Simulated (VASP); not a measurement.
# LaGe3Ir: structure and properties in VASP

Wanted: the relaxed cell of LaGe3Ir and its properties. The steps: relaxing cell and atoms (rev-vdW-DF2), single point with fields (rev-vdW-DF2), band structure (rev-vdW-DF2), density of states (rev-vdW-DF2), zone-centre phonons (rev-vdW-DF2) and independent-particle dielectric function (rev-vdW-DF2). The start is a computed cell from the Materials Project.

Main program and level: VASP 6.6.1; rev-vdW-DF2; plane waves and PAW (La, Ge_d, Ir).

### 1. Set-up

Before any relaxation, the start is as follows. Symmetry: I4mm, No. 107, tetragonal system. Conventional cell: a = 4.447 Å, b = 4.447 Å, c = 10.104 Å, α = 90.00°, β = 90.00°, γ = 90.00°. Nearest to La lie 12 Ge at 3.24 to 3.47 Å and 5 Ir at 3.43 to 3.54 Å. Ge has 2 Ir at 2.46 Å and 6 Ge at 2.74 to 3.14 Å and 4 La at 3.26 to 3.47 Å nearest. Ge has 1 Ir at 2.41 Å and 4 Ge at 2.74 Å and 4 La at 3.24 Å nearest. Nearest to Ir lie 5 Ge at 2.41 to 2.46 Å and 5 La at 3.43 to 3.54 Å. Farther neighbours are not listed.

As a file:

```cif
data_structure
_symmetry_space_group_name_H-M 'I4mm'
_symmetry_Int_Tables_number 107
_cell_length_a 4.4472
_cell_length_b 4.4472
_cell_length_c 10.1035
_cell_angle_alpha 90.000
_cell_angle_beta 90.000
_cell_angle_gamma 90.000
_cell_volume 199.83
loop_
_atom_site_label
_atom_site_type_symbol
_atom_site_symmetry_multiplicity
_atom_site_Wyckoff_symbol
_atom_site_fract_x
_atom_site_fract_y
_atom_site_fract_z
_atom_site_occupancy
La1 La 2 a 0.00000 0.00000 0.42147 1
Ge1 Ge 4 b 0.50000 0.00000 0.15737 1
Ge2 Ge 2 a 0.50000 0.50000 0.49951 1
Ir1 Ir 2 a 0.50000 0.50000 0.26123 1
```

### 2. Relaxing cell and atoms (rev-vdW-DF2)

Properties are meant for the cell that this level of theory prefers, so cell and atoms are relaxed first (ISIF = 3) until forces and stress are small; EDIFFG sets the threshold. rev-vdW-DF2 revises the exchange of vdW-DF2 for solids. LUSE_VDW switches on a nonlocal correlation term for dispersion.

Contents of INCAR:

```
SYSTEM = LaGe3Ir
PREC = Accurate
ENCUT = 410
EDIFF = 1E-06
NELM = 100
ISMEAR = 0
SIGMA = 0.05
LREAL = .FALSE.
ALGO = Normal
GGA = MK
AGGAC = 0
LUSE_VDW = .TRUE.
PARAM1 = 0.1234
PARAM2 = 0.711357
ZAB_VDW = -1.8867
LASPH = .TRUE.
NBANDS = 38
LORBIT = 11
LWAVE = .FALSE.
LCHARG = .FALSE.
KPAR = 4
IBRION = 2
NSW = 60
ISIF = 3
EDIFFG = -0.01
```

Contents of POSCAR:

```
LaGe3Ir
1.0
    0.0000000000     -4.4472333162      0.0000000000
   -4.4472333162      0.0000000000      0.0000000000
    2.2236166581     -2.2236166581     -5.0517630417
La Ge Ir
1 3 1
Direct
    0.5785260100      0.4214739900      0.8429479800
    0.3426279300      0.1573720700      0.3147441400
    0.8426279300      0.6573720700      0.3147441400
    0.0004854700      0.9995145300      0.9990290600
    0.2387701500      0.7612298500      0.5224597000
```

Contents of KPOINTS:

```
Automatic mesh
0
Gamma
7 7 7
0 0 0
```

The projector-augmented-wave data sets are La, Ge_d and Ir (PBE family, release 64).

Launch:

```console
> mpirun -np 4 vasp_std
```

Output:

```text
[banner, memory and clock lines left out]
running    4 mpi-ranks, on    1 nodes
 distrk:  each k-point on    1 cores,    4 groups
 distr:  one band on    1 cores,    1 groups

 POSCAR found type information on POSCAR LaGeIr
 POSCAR found :  3 types and       5 ions
|                                                                             |
|               ----> ADVICE to this user running VASP <----                  |
|                                                                             |
|     You have switched on vdW-DFT.                                           |
|     This routine was written and supplied by Jiri Klimes. We recommend      |
|     that you carefully read and cite the following publications:            |
|       J. Klimes, D.R. Bowler, A. Michelides                                 |
|          J. Phys.: Cond Matt. 22 022201 (2010)                              |
|       J. Klimes, D.R. Bowler, A. Michelides                                 |
|          Phys. Rev. B. 83, 195131 (2011)                                    |
|     and references therein.                                                 |
|                                                                             |

|                                                                             |
|               ----> ADVICE to this user running VASP <----                  |
|                                                                             |
|     You enforced a specific xc type in the INCAR file but a different       |
|     [... a line on the potential file left out ...]
|     I HOPE YOU KNOW WHAT YOU ARE DOING!                                     |
|                                                                             |

 LDA part: xc-table for (Slater+PW92), standard interpolation
 POSCAR, INCAR and KPOINTS ok, starting setup
 FFT: planning ... GRIDC
 FFT: planning ... GRID_SOFT
 FFT: planning ... GRID
 WAVECAR not read
 entering main loop
       N       E                     dE             d eps       ncg     rms          rms(c)
DAV:   1     0.597281847211E+03    0.59728E+03   -0.24130E+04  3368   0.345E+03
DAV:   2     0.124580217317E+03   -0.47270E+03   -0.43769E+03  3176   0.734E+02
DAV:   3    -0.233542363377E+01   -0.12692E+03   -0.11920E+03  3292   0.244E+02
DAV:   4    -0.180547482458E+02   -0.15719E+02   -0.14928E+02  4722   0.801E+01
DAV:   5    -0.188343300561E+02   -0.77958E+00   -0.77496E+00  5064   0.180E+01    0.126E+01
DAV:   6    -0.184788236388E+02    0.35551E+00   -0.97956E+00  5560   0.200E+01    0.426E+00
DAV:   7    -0.181499908349E+02    0.32883E+00   -0.35735E+00  4600   0.112E+01    0.363E+00
DAV:   8    -0.181054264887E+02    0.44564E-01   -0.37392E-01  4458   0.474E+00    0.788E-01
DAV:   9    -0.180979074032E+02    0.75191E-02   -0.15262E-01  4618   0.287E+00    0.362E-01
DAV:  10    -0.180964776823E+02    0.14297E-02   -0.16168E-02  4826   0.946E-01    0.104E-01
DAV:  11    -0.180966052195E+02   -0.12754E-03   -0.23764E-03  4760   0.271E-01    0.390E-02
DAV:  12    -0.180966047141E+02    0.50541E-06   -0.17802E-04  5312   0.118E-01    0.126E-02
DAV:  13    -0.180966080253E+02   -0.33112E-05   -0.20650E-05  4456   0.457E-02    0.528E-03
DAV:  14    -0.180966076174E+02    0.40790E-06   -0.15229E-06  3066   0.161E-02
   1 F= -.18096608E+02 E0= -.18095454E+02  d E =-.180966E+02
 curvature:   0.00 expect dE= 0.000E+00 dE for cont linesearch  0.000E+00
 trial: gam= 0.00000 g(F)=  0.185E-02 g(S)=  0.833E-03 ort = 0.000E+00 (trialstep = 0.100E+01)
 search vector abs. value=  0.268E-02
 bond charge predicted
       N       E                     dE             d eps       ncg     rms          rms(c)
DAV:   1    -0.181077549483E+02   -0.11147E-01   -0.60780E-01  4602   0.697E+00    0.666E-01
DAV:   2    -0.181002769983E+02    0.74779E-02   -0.42157E-02  4154   0.236E+00    0.316E-01
DAV:   3    -0.180982104673E+02    0.20665E-02   -0.68900E-03  5088   0.853E-01    0.158E-01
DAV:   4    -0.180976544209E+02    0.55605E-03   -0.14644E-03  4028   0.329E-01    0.502E-02
DAV:   5    -0.180976001047E+02    0.54316E-04   -0.32883E-04  4552   0.215E-01    0.257E-02
DAV:   6    -0.180975986446E+02    0.14601E-05   -0.37099E-05  4836   0.579E-02    0.146E-02
DAV:   7    -0.180975986623E+02   -0.17732E-07   -0.12386E-05  4544   0.328E-02    0.460E-03
DAV:   8    -0.180975980432E+02    0.61913E-06   -0.29795E-06  3104   0.178E-02
   2 F= -.18097598E+02 E0= -.18096472E+02  d E =-.990426E-03
[... from here on, the cycles between the ionic steps are left out ...]
   3 F= -.18097682E+02 E0= -.18096551E+02  d E =-.107416E-02
   4 F= -.18098174E+02 E0= -.18097058E+02  d E =-.492099E-03
   5 F= -.18098202E+02 E0= -.18097089E+02  d E =-.520341E-03
   6 F= -.18098230E+02 E0= -.18097121E+02  d E =-.547867E-03
   7 F= -.18098223E+02 E0= -.18097112E+02  d E =-.541347E-03
   8 F= -.18098228E+02 E0= -.18097118E+02  d E =-.546138E-03
   9 F= -.18098332E+02 E0= -.18097233E+02  d E =-.103713E-03
  10 F= -.18098337E+02 E0= -.18097236E+02  d E =-.109097E-03
  11 F= -.18098337E+02 E0= -.18097237E+02  d E =-.109127E-03
  12 F= -.18098388E+02 E0= -.18097289E+02  d E =-.513707E-04
  13 F= -.18098387E+02 E0= -.18097288E+02  d E =-.498305E-04
  14 F= -.18098388E+02 E0= -.18097289E+02  d E =-.508322E-04
  15 F= -.18098393E+02 E0= -.18097294E+02  d E =-.525439E-05
  16 F= -.18098397E+02 E0= -.18097298E+02  d E =-.959217E-05
  17 F= -.18098396E+02 E0= -.18097297E+02  d E =-.859127E-05
 curvature:  -0.12 expect dE=-0.148E-04 dE for cont linesearch -0.183E-05
 ZBRENT: bisectioning
 opt :   0.6533  next Energy=   -18.098399 (dE=-0.111E-04)
 bond charge predicted
       N       E                     dE             d eps       ncg     rms          rms(c)
DAV:   1    -0.180983993624E+02   -0.28043E-05   -0.78509E-05  4128   0.952E-02    0.100E-02
DAV:   2    -0.180983980232E+02    0.13391E-05   -0.10538E-05  4020   0.467E-02    0.532E-03
DAV:   3    -0.180983972852E+02    0.73801E-06   -0.16093E-06  2824   0.156E-02
  18 F= -.18098397E+02 E0= -.18097298E+02  d E =-.941454E-05
 curvature:  -0.17 expect dE=-0.150E-05 dE for cont linesearch -0.146E-07
 trial: gam= 0.17402 g(F)=  0.837E-05 g(S)=  0.596E-06 ort = 0.180E-05 (trialstep = 0.930E+00)
 search vector abs. value=  0.107E-04
 reached required accuracy - stopping structural energy minimisation
```

Wall time 13 min (4 MPI ranks of Intel Xeon Platinum 8259CL at 2.50GHz (Skylake/Cascade Lake), shared host); peak memory 1.9 GiB.

Lines that name or quote the potential files are left out of all logs, and their timing lines are given in words.

OUTCAR, selected parts (step 2):

```text
ion  position               nearest neighbor table
   1  0.579  0.421  0.843-   4 3.24   4 3.24   4 3.24   4 3.24   3 3.26   2 3.26   2 3.26   3 3.26
                             5 3.43   5 3.54   5 3.54   5 3.54   5 3.54
   2  0.343  0.157  0.315-   5 2.46   5 2.46   4 2.74   4 2.74   1 3.26   1 3.26
   3  0.843  0.657  0.315-   5 2.46   5 2.46   4 2.74   4 2.74   1 3.26   1 3.26
   4  0.000  1.000  0.999-   5 2.41   2 2.74   3 2.74   3 2.74   2 2.74   1 3.24   1 3.24   1 3.24
                             1 3.24
   5  0.239  0.761  0.522-   4 2.41   2 2.46   3 2.46   3 2.46   2 2.46   1 3.43   1 3.54   1 3.54
                             1 3.54   1 3.54

  LATTYP: Found a body centered tetragonal cell.
 ALAT       =     4.4472333162
 C/A-ratio  =     2.2718677805

 Subroutine GETGRP returns: Found  8 space group operations
 (whereof  8 operations were pure point group operations)

The static configuration has the point symmetry C_4v.

 Found     40 irreducible k-points:

   k-points           NKPTS =     40   k-points in BZ     NKDIM =     40   number of bands    NBANDS=     38

   dimension x,y,z NGX =    30 NGY =   30 NGZ =   40
   dimension x,y,z NGXF=    60 NGYF=   60 NGZF=   80

   ENCUT  =  410.0 eV  30.13 Ry    5.49 a.u.   7.34  7.34  9.82*2*pi/ulx,y,z

   NELECT =      62.0000    total number of electrons

 k-points in reciprocal lattice and weights: Automatic mesh
   0.00000000  0.00000000  0.00000000       0.003
   0.14285714  0.00000000 -0.00000000       0.023
   0.28571429  0.00000000  0.00000000       0.023
   0.42857143  0.00000000 -0.00000000       0.023
   0.14285714  0.14285714  0.00000000       0.012
   0.28571429  0.14285714  0.00000000       0.047
   0.42857143  0.14285714  0.00000000       0.047
  -0.42857143  0.14285714  0.00000000       0.047
  -0.28571429  0.14285714 -0.00000000       0.047
[...]
0.00000000  0.00000000  0.42857143       0.006
  -0.14285714  0.00000000  0.42857143       0.012

 average (electrostatic) potential at core
       1 -95.8263       2 -70.8251       3 -70.8251       4 -70.6671       5 -50.0811

 E-fermi :   8.1897

 k-point     1 :       0.0000    0.0000    0.0000
  band No.  band energies     occupation
    ...
     28       5.6006      2.00000
     29       6.7694      2.00000
     30       6.7694      2.00000
     31       8.1796      1.22427
     32       8.1796      1.22427
     33       9.4484      0.00000
     34       9.5318      0.00000
     35      10.0721      0.00000
     36      10.0872      0.00000
     37      10.0872      0.00000
    ...

 k-point     2 :       0.1429    0.0000   -0.0000
  band No.  band energies     occupation
    ...
     28       5.6275      2.00000
     29       6.7611      2.00000
     30       6.8085      2.00000
     31       7.5164      2.00000
     32       7.9028      2.00000
     33       9.5513      0.00000
     34       9.7853      0.00000
     35      10.0660      0.00000
     36      10.0687      0.00000
     37      10.1177      0.00000
    ...

 k-point     3 :       0.2857    0.0000    0.0000
  band No.  band energies     occupation
    ...
     28       5.9040      2.00000
     29       6.4883      2.00000
     30       6.5570      2.00000
     31       7.3897      2.00000
     32       7.9587      2.00000
     33       9.6055      0.00000
     34       9.9808      0.00000
     35      10.0501      0.00000
     36      10.1081      0.00000
     37      10.1622      0.00000
    ...

Total vdW correction in eV:      9.3621781

  Total        0.0053906      0.0053906      0.0019017      0.0000000      0.0000000      0.0000000
  in kB        0.0864141      0.0864141      0.0304847      0.0000000      0.0000000      0.0000000
  external PRESSURE =       0.0677710 kB  Pullay stress =       0.0000000 kB

  energy-cutoff  :      410.00
  volume of cell :       99.95
      direct lattice vectors                 reciprocal lattice vectors
     0.000000000 -4.449680372  0.000000000     0.000000000 -0.224735243  0.099051485
    -4.449680372  0.000000000  0.000000000    -0.224735243  0.000000000 -0.099051485
     2.224840186 -2.224840186 -5.047879881    -0.000000000  0.000000000 -0.198102971

 POSITION                                       TOTAL-FORCE (eV/Angst)
 -----------------------------------------------------------------------------------
     -0.00000     -4.44968     -4.24563         0.000000     -0.000000      0.009987
      0.00000     -2.22484     -1.58330         0.000000     -0.000000     -0.004426
     -2.22484     -4.44968     -1.58330         0.000000      0.000000     -0.004426
      0.00000     -4.44968     -0.00531        -0.000000      0.000000     -0.004691
     -2.22484     -2.22484     -2.64755        -0.000000      0.000000      0.003555
 -----------------------------------------------------------------------------------
    total drift:                                0.000488     -0.000487     -0.002100

  FREE ENERGIE OF THE ION-ELECTRON SYSTEM (eV)
  ---------------------------------------------------
  free  energy   TOTEN  =       -18.0983972852 eV

  energy  without entropy=      -18.0961987354  energy(sigma->0) =      -18.09729801

Total vdW correction in eV:      9.3621732

 reached required accuracy - stopping structural energy minimisation

 total charge
# of ion       s       p       d       f       tot
--------------------------------------------------
    1        1.996   5.638   0.692   0.170   8.496
    2        1.161   1.164  10.065   0.000  12.390
    3        1.161   1.164  10.065   0.000  12.390
    4        1.156   1.213  10.051   0.000  12.420
    5        0.668   0.658   7.200   0.000   8.526
--------------------------------------------------
tot          6.142   9.837  38.073   0.170  54.222

[... 3 further parts left out ...]
```

CONTCAR:

```
LaGe3Ir
   1.00000000000000
     0.0000000000000000   -4.4496803717598246    0.0000000000000000
    -4.4496803717598246    0.0000000000000000    0.0000000000000000
     2.2248401858799123   -2.2248401858799123   -5.0478798810078205
  La              Ge              Ir
     1     3     1
Direct
     0.5794644708758646    0.4205355291241356    0.8410710582482640
     0.3431712887268906    0.1568287112731094    0.3136574225462187
     0.8431712887268907    0.6568287112731093    0.3136574225462187
     0.9994738648545892    0.0005261351454107    0.0010522702908215
     0.2377565768157619    0.7622434231842382    0.5244868463684763
```

The PAW data sets were made with PBE, which is usual practice but a small mismatch for other functionals. The run keeps the 8 symmetry operations of its start, so it cannot find a distortion of lower symmetry.

Step by step:

```csv
step,energy less that of the first step (eV),largest force (eV/Å),pressure (GPa),volume (Å³)
1,0.0000,0.1457,0.24,99.91
2,-0.0010,0.0618,-0.23,100.35
3,-0.0011,0.0622,-0.20,100.27
4,-0.0016,0.0429,0.04,100.05
5,-0.0016,0.0403,0.03,100.03
6,-0.0016,0.0363,0.12,99.97
7,-0.0016,0.0405,-0.01,99.99
8,-0.0016,0.0376,0.08,99.98
9,-0.0017,0.0185,-0.08,100.03
10,-0.0017,0.0226,0.00,100.02
11,-0.0017,0.0207,-0.04,100.03
12,-0.0018,0.0074,0.11,99.97
13,-0.0018,0.0120,0.02,99.98
14,-0.0018,0.0080,-0.03,99.98
15,-0.0018,0.0121,0.11,99.93
16,-0.0018,0.0097,-0.08,99.95
17,-0.0018,0.0089,0.10,99.94
18,-0.0018,0.0100,0.01,99.95
```

```csv
"conventional cell, symmetrised",before,after,change
a (Å),4.447,4.450,+0.1 %
b (Å),4.447,4.450,+0.1 %
c (Å),10.104,10.096,-0.1 %
volume (Å³/atom),19.98,19.99,+0.0 %
```

The atoms that moved most (Å, as changes of fractional coordinates times the final cell):

```csv
atom,dx,dy,dz,length
Ir5,0.000,0.000,-0.010,0.010
Ge4,0.000,0.000,-0.010,0.010
La1,0.000,0.000,0.009,0.009
Ge2,0.000,0.000,0.005,0.005
Ge3,0.000,0.000,0.005,0.005
```

The relaxed structure:

```cif
data_structure
_symmetry_space_group_name_H-M 'P 1'
_symmetry_Int_Tables_number 1
_cell_length_a 4.4497
_cell_length_b 4.4497
_cell_length_c 5.9482
_cell_angle_alpha 111.965
_cell_angle_beta 68.035
_cell_angle_gamma 90.000
_cell_volume 99.95
loop_
_atom_site_label
_atom_site_type_symbol
_atom_site_fract_x
_atom_site_fract_y
_atom_site_fract_z
_atom_site_occupancy
La1 La 0.57946 0.42054 0.84107 1
Ge2 Ge 0.34317 0.15683 0.31366 1
Ge3 Ge 0.84317 0.65683 0.31366 1
Ge4 Ge 0.99947 0.00053 0.00105 1
Ir5 Ir 0.23776 0.76224 0.52449 1
```

Numbers from this step:

* electrons: 62
* bands: 38
* irreducible k points: 40
* symmetry operations: 8
* free energy (TOTEN): -18.10 eV
* energy at zero smearing: -18.10 eV
* Fermi energy: 8.190 eV
* pressure: 0.006777 GPa
* metallic: yes
* SCF cycles over all ionic steps: 90

It ends with a largest force of 0.010 eV/Å and a pressure of 0.01 GPa.

[end of part 1 of 5]

[Lines on the potential files, build, host, timing and source positions are cut from VASP's logs without a mark.]

[Logs are printed without paths, hosts, clocks, repeated set-up lines and the standing remarks that a program may print on its own settings, such as how far it seeks lower states.]

[Hosts, paths, dates, database ids (printed as entryN), source tags and the programs' standing remarks are cut or masked in the printed files.]

[A measured line is paired with the nearest computed mode of its activity, which favours agreement.]

[In band tables of VASP the shares of atoms and orbitals are scaled to a sum of 1 inside the atoms' spheres.]
